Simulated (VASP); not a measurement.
MoSeS (space group Amm2): the band gap from VASP (plane waves, PAW) at several levels of theory. Gaps are without spin-orbit coupling. Each level names its cell: its own relaxed one, PBE's, or the starting one. A gap is the smallest over the k-mesh and a band path; hybrids may have named points in place of the path, and GW has the mesh alone. mBJ is a potential without an energy functional, so only the levels count. Without a dispersion term in the relaxation, distances and binding between the weakly bound layers, chains or molecules are unreliable, and so is what depends on them.

| level | band gap (eV) |
|---|---|
| mBJ (TB09) (PBE cell) | 0.47 |
| HSE06 (PBE cell) | 1.10 |

The cell of the mBJ (TB09) (PBE cell) run:

```
CELL_PARAMETERS angstrom
     14.58350     0.00000     0.00000
      0.00000     1.62448     2.81276
      0.00000    -1.62448     2.81276
ATOMIC_POSITIONS crystal
  Mo 0.00000 0.55591 0.55591
  Mo 0.50000 0.33288 0.33288
  Se 0.61631 0.66617 0.66617
  Se 0.38369 0.66617 0.66617
  S  0.10573 0.22273 0.22273
  S  0.89427 0.22273 0.22273
```

Only levels that ran to the end are used. Left out are those held back, those with too coarse a band path, GW runs whose mesh misses a band edge, hybrids' fits of cells that aren't cubic and levels without matching references; a question may draw on a part of the rest.

The cell stacks whole MoS2 and MoSe2 layers in turn, not mixed or Janus layers, and PBE without dispersion leaves them too far apart, so the gaps are those of this widened stack. The structure comes from a computed database's MoSeS entry (Amm2); how it stands against other phases isn't given here.
